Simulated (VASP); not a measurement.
Elastic constants (GPa) of a crystal from LDA (Ceperley-Alder, Perdew-Zunger), VASP's LDA PAW potentials (set 64) (VASP):

```
       xx     yy     zz    yz    xz    xy
--  -----  -----  -----  ----  ----  ----
xx  151.0   82.9   36.5   0.0   0.0   0.0
yy   82.9  151.0   36.5   0.0   0.0   0.0
zz   36.5   36.5  188.9   0.0   0.0   0.0
yz    0.0    0.0    0.0  30.2   0.0   0.0
xz    0.0    0.0    0.0   0.0  30.2   0.0
xy    0.0    0.0    0.0   0.0   0.0  65.9
```

Question: Work out the Voigt, Reuss and Hill moduli, Young's modulus and Poisson's ratio.

Answer: All eigenvalues are positive (smallest 30.2 GPa), so the crystal is stable. K_V = (C11+C22+C33+2(C12+C13+C23))/9 = (490.9 + 2×155.9)/9 = 89.2 GPa; G_V = (490.9 − 155.9 + 3×126.3)/15 = 47.6 GPa. From the compliances, K_R = 89.2 GPa and G_R = 40.4 GPa. Hill: K = 89.2 GPa, G = 44.0 GPa, E = 9KG/(3K+G) = 113.4 GPa, ν = (3K−2G)/(2(3K+G)) = 0.288. K/G = 2.03, above Pugh's 1.75; universal anisotropy A^U = 0.89.

Question: With a density of 5.90 g/cm³, what are the mean sound speeds?

Answer: v_l = √((K+4G/3)/ρ) = 5.00 km/s and v_t = √(G/ρ) = 2.73 km/s. The crystal is BaO2 (space group I4/mmm), tetragonal.

The structure comes from a computed database's BaO2 entry (I4/mmm); how it stands against other phases isn't given here. It was relaxed first, which changed the volume by -6 %.
